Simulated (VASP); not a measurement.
# From one sheet to two: 2H-WTe2 monolayer, part 4 of 5

What are the lattice, gap and band positions of 2H-WTe2 monolayer, and what does a second sheet change?

VASP 6.6.1, plane waves and PAW; the level of theory is named at each step.

So far, gap on the k-mesh (eV): step 2 (relaxing the monolayer) 1.21; step 8 (a rigid stacking) 0.594.

## (10) A rigid stacking

Level of this step: PBE with D3(BJ), no spin polarisation; plane waves and PAW (W, Te) (VASP).

The input, INCAR:

```
SYSTEM = Te2W
PREC = Normal
ENCUT = 350
EDIFF = 1E-05
NELM = 120
ISMEAR = 0
SIGMA = 0.03
LREAL = .FALSE.
ALGO = Fast
GGA = PE
IVDW = 12
NBANDS = 24
LASPH = .TRUE.
LORBIT = 11
LWAVE = .FALSE.
LCHARG = .FALSE.
KPAR = 4
IDIPOL = 3
LDIPOL = .TRUE.
DIPOL = 0.5 0.5 0.5
```

The input, POSCAR:

```
Te2W
1.0
    3.5010827409      0.0000000000      0.0000000000
   -1.7505413705      3.0320265944      0.0000000000
    0.0000000000      0.0000000000     27.3923739504
W Te
2 4
Direct
    0.3333333300      0.6666666700      0.3768601300
    0.6666666700      0.3333333300      0.6231398700
    0.6666666700      0.3333333300      0.3103053400
    0.6666666700      0.3333333300      0.4434149100
    0.3333333300      0.6666666700      0.5565850900
    0.3333333300      0.6666666700      0.6896946600
```

The input, KPOINTS:

```
Automatic mesh
0
Gamma
12 12 1
0 0 0
```

PAW data sets: W and Te (PBE family, release 64).

Run with:

```console
> mpirun -np 4 vasp_std
```

Output:

```text
[... set-up lines as in an earlier step ...]
 entering main loop
       N       E                     dE             d eps       ncg     rms          rms(c)
DAV:   1     0.186499231020E+03    0.18650E+03   -0.10260E+04   912   0.844E+02
DAV:   2    -0.207297777177E+02   -0.20723E+03   -0.20093E+03  1320   0.185E+02
DAV:   3    -0.395135733413E+02   -0.18784E+02   -0.18610E+02  1200   0.610E+01
DAV:   4    -0.402678921469E+02   -0.75432E+00   -0.75141E+00  1520   0.136E+01
[...]
RMM:  18    -0.388448274096E+02   -0.12005E-04   -0.10352E-04  1073   0.345E-02    0.466E-02
RMM:  19    -0.388448881054E+02   -0.60696E-04   -0.10040E-04  1080   0.383E-02    0.562E-02
RMM:  20    -0.388448895533E+02   -0.14478E-05   -0.62426E-06   610   0.135E-02
   1 F= -.41677503E+02 E0= -.41677503E+02  d E =-.293416E-13
```

Run time: 21 s. Hardware: 4 MPI ranks of AMD EPYC 7R43, shared host; peak memory 0.77 GiB; 81 s of CPU time.

From OUTCAR (step 10):

```text
 Edisp (eV)   -2.83261

  Total      -0.18015    -0.18015     0.11872     0.00000     0.00000     0.00000
  in kB      -0.99262    -0.99262     0.65414     0.00000     0.00000     0.00000
  external pressure =       -0.44 kB  Pullay stress =        0.00 kB

 POSITION                                       TOTAL-FORCE (eV/Angst)
 -----------------------------------------------------------------------------------
     -0.00000      2.02135     10.32309         0.000000     -0.000000     -0.038741
      1.75054      1.01068     17.06928        -0.000000      0.000000      0.038741
      1.75054      1.01068      8.50000        -0.000000      0.000000      0.032383
      1.75054      1.01068     12.14619         0.000000     -0.000000     -0.091196
     -0.00000      2.02135     15.24619         0.000000      0.000000      0.091196
     -0.00000      2.02135     18.89237         0.000000     -0.000000     -0.032383
 -----------------------------------------------------------------------------------
    total drift:                                0.000000      0.000000     -0.000000

  FREE ENERGIE OF THE ION-ELECTRON SYSTEM (eV)
  ---------------------------------------------------
  free  energy   TOTEN  =       -41.6775033419 eV

  energy  without entropy=      -41.6775033419  energy(sigma->0) =      -41.67750334

[... 2 parts as in an earlier step ...]

[... 1 further part left out ...]
[key lines of the parts left out:]
E-fermi :   1.7423
```

Energy at zero smearing: -41.67750 eV.

## (11) A rigid stacking

INCAR is that of step 10.

The input, POSCAR:

```
Te2W
1.0
    3.5010827409      0.0000000000      0.0000000000
   -1.7505413705      3.0320265944      0.0000000000
    0.0000000000      0.0000000000     27.3923739504
W Te
2 4
Direct
    0.3333333300      0.6666666700      0.3768601300
    0.0000000000      1.0000000000      0.6231398700
    0.6666666700      0.3333333300      0.3103053400
    0.6666666700      0.3333333300      0.4434149100
    0.6666666700      0.3333333300      0.5565850900
    0.6666666700      0.3333333300      0.6896946600
```

KPOINTS is that of step 10.

Run with:

```console
> mpirun -np 4 vasp_std
```

Output:

```text
[... set-up lines as in an earlier step ...]
 entering main loop
       N       E                     dE             d eps       ncg     rms          rms(c)
DAV:   1     0.186061207519E+03    0.18606E+03   -0.10269E+04   912   0.844E+02
DAV:   2    -0.206633860507E+02   -0.20672E+03   -0.20182E+03  1360   0.186E+02
DAV:   3    -0.389592916480E+02   -0.18296E+02   -0.18146E+02  1200   0.606E+01
DAV:   4    -0.396987364522E+02   -0.73944E+00   -0.73692E+00  1504   0.135E+01
[...]
RMM:  18    -0.382524374900E+02   -0.15694E-04   -0.31563E-06   591   0.773E-03    0.495E-03
RMM:  19    -0.382524491058E+02   -0.11616E-04   -0.26651E-06   582   0.689E-03    0.341E-03
RMM:  20    -0.382524550953E+02   -0.59896E-05   -0.14214E-06   423   0.523E-03
   1 F= -.41087372E+02 E0= -.41087372E+02  d E =-.587426E-11
```

Elapsed: 22 s, on 4 MPI ranks; peak memory 0.8 GiB.

From OUTCAR (step 11):

```text
 Edisp (eV)   -2.83492

  Total      -0.00031    -0.00031     5.42108     0.00000     0.00000     0.00000
  in kB      -0.00173    -0.00173    29.86974     0.00000     0.00000     0.00000
  external pressure =        9.96 kB  Pullay stress =        0.00 kB

 POSITION                                       TOTAL-FORCE (eV/Angst)
 -----------------------------------------------------------------------------------
     -0.00000      2.02135     10.32309         0.000000      0.000000     -0.260729
      0.00000      0.00000     17.06928        -0.000000      0.000000      0.260729
      1.75054      1.01068      8.50000        -0.000000      0.000000      0.029120
      1.75054      1.01068     12.14619         0.000000      0.000000     -1.321620
      1.75054      1.01068     15.24619        -0.000000      0.000000      1.321620
      1.75054      1.01068     18.89237         0.000000     -0.000000     -0.029120
 -----------------------------------------------------------------------------------
    total drift:                               -0.000022      0.000013     -0.000072

  FREE ENERGIE OF THE ION-ELECTRON SYSTEM (eV)
  ---------------------------------------------------
  free  energy   TOTEN  =       -41.0873721135 eV

  energy  without entropy=      -41.0873721135  energy(sigma->0) =      -41.08737211

[... 2 parts as in an earlier step ...]

[... 1 further part left out ...]
[key lines of the parts left out:]
E-fermi :   1.9423
```

Energy at zero smearing: -41.08737 eV.

## (12) A rigid stacking

INCAR is that of step 11.

The input, POSCAR:

```
Te2W
1.0
    3.5010827409      0.0000000000      0.0000000000
   -1.7505413705      3.0320265944      0.0000000000
    0.0000000000      0.0000000000     27.3923739504
W Te
2 4
Direct
    0.3333333300      0.6666666700      0.3768601300
    0.3333333300      0.6666666700      0.6231398700
    0.6666666700      0.3333333300      0.3103053400
    0.6666666700      0.3333333300      0.4434149100
    1.0000000000      0.0000000000      0.5565850900
    1.0000000000      0.0000000000      0.6896946600
```

KPOINTS is that of step 11.

Run with:

```console
> mpirun -np 4 vasp_std
```

Output:

```text
[... set-up lines as in an earlier step ...]
 entering main loop
       N       E                     dE             d eps       ncg     rms          rms(c)
DAV:   1     0.187048253326E+03    0.18705E+03   -0.10257E+04   912   0.844E+02
DAV:   2    -0.211582986837E+02   -0.20821E+03   -0.20243E+03  1368   0.185E+02
DAV:   3    -0.394400216558E+02   -0.18282E+02   -0.18118E+02  1208   0.608E+01
DAV:   4    -0.401621037814E+02   -0.72208E+00   -0.71949E+00  1488   0.133E+01
[...]
RMM:  15    -0.387463896267E+02   -0.38626E-04   -0.14069E-04  1090   0.467E-02    0.890E-02
RMM:  16    -0.387463730216E+02    0.16605E-04   -0.66440E-05   987   0.314E-02    0.556E-02
RMM:  17    -0.387463661507E+02    0.68710E-05   -0.28610E-05   771   0.211E-02
   1 F= -.41579763E+02 E0= -.41579763E+02  d E =-.228362E-14
```

Elapsed: 19 s, on 4 MPI ranks; peak memory 0.79 GiB.

Parts of OUTCAR (step 12):

```text
 Edisp (eV)   -2.83340

  Total       0.29565     0.29565     0.33326    -0.00000     0.00000     0.00000
  in kB       1.62902     1.62902     1.83624    -0.00000     0.00000     0.00000
  external pressure =        1.70 kB  Pullay stress =        0.00 kB

 POSITION                                       TOTAL-FORCE (eV/Angst)
 -----------------------------------------------------------------------------------
     -0.00000      2.02135     10.32309        -0.000000      0.000000      0.052948
     -0.00000      2.02135     17.06928         0.000000     -0.000000     -0.052948
      1.75054      1.01068      8.50000        -0.000000      0.000000     -0.003067
      1.75054      1.01068     12.14619        -0.000000      0.000000     -0.268008
      0.00000      0.00000     15.24619         0.000000     -0.000000      0.268008
      0.00000      0.00000     18.89237        -0.000000     -0.000000      0.003067
 -----------------------------------------------------------------------------------
    total drift:                               -0.000010      0.000006      0.000070

  FREE ENERGIE OF THE ION-ELECTRON SYSTEM (eV)
  ---------------------------------------------------
  free  energy   TOTEN  =       -41.5797633575 eV

  energy  without entropy=      -41.5797633575  energy(sigma->0) =      -41.57976336

[... 2 parts as in an earlier step ...]

[... 1 further part left out ...]
[key lines of the parts left out:]
E-fermi :   1.7608
```

Energy at zero smearing: -41.57976 eV.

## (13) Relaxing the bilayer

The lowest stacking relaxes at the monolayer's lattice.

Changes to INCAR since step 12:

```diff
@@ -3,3 +3,3 @@
 ENCUT = 350
-EDIFF = 1E-05
+EDIFF = 1E-06
 NELM = 120
@@ -17,2 +17,8 @@
 KPAR = 4
+IBRION = 2
+NSW = 50
+ISIF = 2
+EDIFFG = -0.015
+POTIM = 0.4
+MAXMIX = 40
 IDIPOL = 3
```

The input, POSCAR:

```
Te2W
1.0
    3.5010827409      0.0000000000      0.0000000000
   -1.7505413705      3.0320265944      0.0000000000
    0.0000000000      0.0000000000     27.3923739504
W Te
2 4
Direct
    0.3333333300      0.6666666700      0.3768601300
    0.6666666700      0.3333333300      0.6231398700
    0.6666666700      0.3333333300      0.3103053400
    0.6666666700      0.3333333300      0.4434149100
    0.3333333300      0.6666666700      0.5565850900
    0.3333333300      0.6666666700      0.6896946600
```

KPOINTS is that of step 12.

Run with:

```console
> mpirun -np 4 vasp_std
```

Output:

```text
[... set-up lines as in an earlier step ...]
 entering main loop
       N       E                     dE             d eps       ncg     rms          rms(c)
[... 5 cycles as in an earlier step ...]
RMM:   6    -0.391680564619E+02    0.11101E+01   -0.36163E+00   959   0.804E+00    0.119E+01
RMM:   7    -0.388516273383E+02    0.31643E+00   -0.14860E+00   912   0.523E+00    0.534E+00
RMM:   8    -0.388449782309E+02    0.66491E-02   -0.44657E-01   925   0.332E+00    0.104E+00
RMM:   9    -0.388431563524E+02    0.18219E-02   -0.85562E-02   950   0.182E+00    0.109E+00
RMM:  10    -0.388452548965E+02   -0.20985E-02   -0.25500E-02  1134   0.585E-01    0.861E-01
RMM:  11    -0.388460351264E+02   -0.78023E-03   -0.35118E-03  1137   0.216E-01    0.891E-01
RMM:  12    -0.388445393369E+02    0.14958E-02   -0.49996E-03   921   0.332E-01    0.552E-01
RMM:  13    -0.388447288113E+02   -0.18947E-03   -0.26586E-03   971   0.183E-01    0.329E-01
RMM:  14    -0.388447426598E+02   -0.13849E-04   -0.38586E-04  1053   0.808E-02    0.276E-01
RMM:  15    -0.388447439626E+02   -0.13028E-05   -0.50608E-05  1015   0.315E-02    0.215E-01
RMM:  16    -0.388448054100E+02   -0.61447E-04   -0.94285E-05   913   0.371E-02    0.837E-02
RMM:  17    -0.388448029763E+02    0.24338E-05   -0.10925E-04   946   0.401E-02    0.746E-02
RMM:  18    -0.388448040657E+02   -0.10894E-05   -0.16036E-05   945   0.219E-02    0.737E-02
RMM:  19    -0.388448401597E+02   -0.36094E-04   -0.92191E-05  1088   0.365E-02    0.697E-02
RMM:  20    -0.388448953802E+02   -0.55220E-04   -0.47600E-05   996   0.264E-02    0.708E-02
RMM:  21    -0.388448943110E+02    0.10692E-05   -0.53870E-06   796   0.118E-02    0.567E-02
RMM:  22    -0.388448888704E+02    0.54406E-05   -0.29530E-06   664   0.834E-03    0.359E-02
RMM:  23    -0.388448917644E+02   -0.28940E-05   -0.87696E-06   860   0.103E-02    0.110E-02
RMM:  24    -0.388448949829E+02   -0.32185E-05   -0.22302E-06   626   0.613E-03    0.532E-03
RMM:  25    -0.388449003829E+02   -0.54000E-05   -0.61256E-06   785   0.773E-03    0.389E-03
RMM:  26    -0.388449037706E+02   -0.33878E-05   -0.11898E-06   577   0.485E-03    0.724E-03
RMM:  27    -0.388449052014E+02   -0.14308E-05   -0.30560E-07   514   0.303E-03    0.420E-03
RMM:  28    -0.388449061586E+02   -0.95723E-06   -0.11594E-07   440   0.171E-03
   1 F= -.41677520E+02 E0= -.41677520E+02  d E =-.416775E+02
 curvature:   0.00 expect dE= 0.000E+00 dE for cont linesearch  0.000E+00
 trial: gam= 0.00000 g(F)=  0.794E-03 g(S)=  0.000E+00 ort = 0.000E+00 (trialstep = 0.100E+01)
 search vector abs. value=  0.794E-03
 bond charge predicted
       N       E                     dE             d eps       ncg     rms          rms(c)
DAV:   1    -0.388454565749E+02   -0.55137E-03   -0.24532E-02  1168   0.735E-01    0.109E-01
RMM:   2    -0.388460179836E+02   -0.56141E-03   -0.23265E-03   947   0.211E-01    0.161E-01
RMM:   3    -0.388455216098E+02    0.49637E-03   -0.68154E-04   919   0.163E-01    0.847E-02
RMM:   4    -0.388456139630E+02   -0.92353E-04   -0.13548E-03   957   0.125E-01    0.862E-02
RMM:   5    -0.388456128658E+02    0.10971E-05   -0.16546E-04  1010   0.659E-02    0.629E-02
RMM:   6    -0.388455445219E+02    0.68344E-04   -0.40981E-05   929   0.290E-02    0.505E-02
RMM:   7    -0.388455236006E+02    0.20921E-04   -0.44767E-05   949   0.219E-02    0.423E-02
RMM:   8    -0.388455178691E+02    0.57315E-05   -0.22353E-05   963   0.159E-02    0.260E-02
RMM:   9    -0.388455202080E+02   -0.23389E-05   -0.13817E-05   944   0.127E-02    0.169E-02
RMM:  10    -0.388455223555E+02   -0.21475E-05   -0.24291E-06   610   0.673E-03    0.620E-03
RMM:  11    -0.388455228116E+02   -0.45606E-06   -0.63239E-07   565   0.375E-03
   2 F= -.41678153E+02 E0= -.41678153E+02  d E =-.632575E-03
[... from here on, the cycles between the ionic steps are left out ...]
   3 F= -.41678413E+02 E0= -.41678413E+02  d E =-.892757E-03
   4 F= -.41678439E+02 E0= -.41678439E+02  d E =-.918780E-03
   5 F= -.41678754E+02 E0= -.41678754E+02  d E =-.315291E-03
   6 F= -.41679482E+02 E0= -.41679482E+02  d E =-.104368E-02
   7 F= -.41679895E+02 E0= -.41679895E+02  d E =-.145595E-02
   8 F= -.41679957E+02 E0= -.41679957E+02  d E =-.620759E-04
   9 F= -.41680144E+02 E0= -.41680144E+02  d E =-.249395E-03
  10 F= -.41680490E+02 E0= -.41680490E+02  d E =-.595202E-03
  11 F= -.41681110E+02 E0= -.41681110E+02  d E =-.121568E-02
  12 F= -.41682030E+02 E0= -.41682030E+02  d E =-.213560E-02
  13 F= -.41682718E+02 E0= -.41682718E+02  d E =-.282339E-02
  14 F= -.41682830E+02 E0= -.41682830E+02  d E =-.111761E-03
 trial-energy change:   -0.000112  1 .order   -0.000106   -0.000144   -0.000068
 step:   0.6796(harm=  0.8386)  dis= 0.00354  next Energy=   -41.682849 (dE=-0.131E-03)
 bond charge predicted
       N       E                     dE             d eps       ncg     rms          rms(c)
DAV:   1    -0.388785508164E+02    0.45794E-03   -0.34517E-03   992   0.272E-01    0.293E-02
RMM:   2    -0.388785592949E+02   -0.84784E-05   -0.11049E-04   916   0.558E-02    0.207E-02
RMM:   3    -0.388785610720E+02   -0.17771E-05   -0.22216E-05   965   0.220E-02    0.237E-02
RMM:   4    -0.388785620434E+02   -0.97139E-06   -0.41884E-06   682   0.969E-03
  15 F= -.41682862E+02 E0= -.41682862E+02  d E =-.143450E-03
 curvature:  -2.60 expect dE=-0.395E-04 dE for cont linesearch -0.487E-05
 trial: gam=-0.16880 g(F)=  0.152E-04 g(S)=  0.000E+00 ort = 0.673E-04 (trialstep = 0.488E+00)
 search vector abs. value=  0.613E-04
 reached required accuracy - stopping structural energy minimisation
```

The job ended after 2.4 min (4 MPI ranks; peak memory 0.87 GiB; 9.7 min of CPU time).

From OUTCAR (step 13):

```text
   NELECT =      36.0000    total number of electrons

 Edisp (eV)   -2.80382

 E-fermi :   1.6428

 k-point     1 :       0.0000    0.0000    0.0000
  band No.  band energies     occupation
    ...
     14       0.5754      2.00000
     15       0.6038      2.00000
     16       0.6038      2.00000
     17       0.6388      2.00000
     18       1.4835      2.00000
     19       4.5701      0.00000
     20       4.5701      0.00000
     21       4.6771      0.00000
     22       4.6771      0.00000
     23       4.8494      0.00000
    ...

 Edisp (eV)   -2.80430

  Total      -0.19217    -0.19217    -0.17137     0.00000     0.00000     0.00000
  in kB      -1.05884    -1.05884    -0.94426     0.00000     0.00000     0.00000
  external pressure =       -1.02 kB  Pullay stress =        0.00 kB

 POSITION                                       TOTAL-FORCE (eV/Angst)
 -----------------------------------------------------------------------------------
     -0.00000      2.02135     10.26373        -0.000000      0.000000     -0.010835
      1.75054      1.01068     17.12864         0.000000     -0.000000      0.010835
      1.75054      1.01068      8.44195        -0.000000      0.000000      0.008384
      1.75054      1.01068     12.08611        -0.000000      0.000000      0.003020
     -0.00000      2.02135     15.30626         0.000000     -0.000000     -0.003020
     -0.00000      2.02135     18.95043        -0.000000     -0.000000     -0.008384
 -----------------------------------------------------------------------------------
    total drift:                                0.000000     -0.000000      0.000000

  FREE ENERGIE OF THE ION-ELECTRON SYSTEM (eV)
  ---------------------------------------------------
  free  energy   TOTEN  =       -41.6828615156 eV

  energy  without entropy=      -41.6828615156  energy(sigma->0) =      -41.68286152

 vacuum level on the upper side and lower side of the slab         6.088         6.088

[... 9 parts as in an earlier step ...]

[... 10 further parts left out ...]
```

Relaxation path:

```csv
step,energy less that of the first step (eV),largest force (eV/Å)
1,0.0000,0.0889
2,-0.0006,0.0549
3,-0.0009,0.0428
4,-0.0009,0.0561
5,-0.0012,0.0459
6,-0.0020,0.0822
7,-0.0024,0.1808
8,-0.0024,0.1783
9,-0.0026,0.1726
10,-0.0030,0.1662
11,-0.0036,0.1493
12,-0.0045,0.1149
13,-0.0052,0.0500
14,-0.0053,0.0255
15,-0.0053,0.0108
```

The atoms that moved most (Å):

```csv
atom,dx,dy,dz,length
Te5,0.000,0.000,0.060,0.060
Te4,0.000,0.000,-0.060,0.060
W1,0.000,0.000,-0.059,0.059
W2,0.000,0.000,0.059,0.059
Te6,0.000,0.000,0.058,0.058
Te3,0.000,0.000,-0.058,0.058
```

The relaxed structure:

```cif
data_structure
_symmetry_space_group_name_H-M 'P 1'
_symmetry_Int_Tables_number 1
_cell_length_a 3.5011
_cell_length_b 3.5011
_cell_length_c 27.3924
_cell_angle_alpha 90.000
_cell_angle_beta 90.000
_cell_angle_gamma 120.000
_cell_volume 290.78
loop_
_atom_site_label
_atom_site_type_symbol
_atom_site_fract_x
_atom_site_fract_y
_atom_site_fract_z
_atom_site_occupancy
W1 W 0.33333 0.66667 0.37469 1
W2 W 0.66667 0.33333 0.62531 1
Te3 Te 0.66667 0.33333 0.30819 1
Te4 Te 0.66667 0.33333 0.44122 1
Te5 Te 0.33333 0.66667 0.55878 1
Te6 Te 0.33333 0.66667 0.69181 1
```

Numbers from this step:

```
electronic cycles              : 116
free energy (TOTEN)            : -41.68 eV
Fermi energy                   : 1.643 eV
dipole moment                  : 0, 0, 0 e·Å
gap on the k-mesh              : 1.052 eV
least direct gap on the k-mesh : 1.136 eV
```

The run ended after 15 ionic steps, 0.005 eV below its first step, once the forces on the free atoms met EDIFFG = -0.015.

[end of part 4 of 5]

[Lines on the potential files, build, host, timing and source positions are cut from VASP's logs without a mark.]

[Logs are printed without paths, hosts, clocks, repeated set-up lines and the standing remarks that a program may print on its own settings, such as how far it seeks lower states.]

[Hosts, paths, dates, database ids (printed as entryN), source tags and the programs' standing remarks are cut or masked in the printed files.]

[Runs that stopped without an error message from VASP are left out.]

[In band tables of VASP the shares of atoms and orbitals are scaled to a sum of 1 inside the atoms' spheres.]
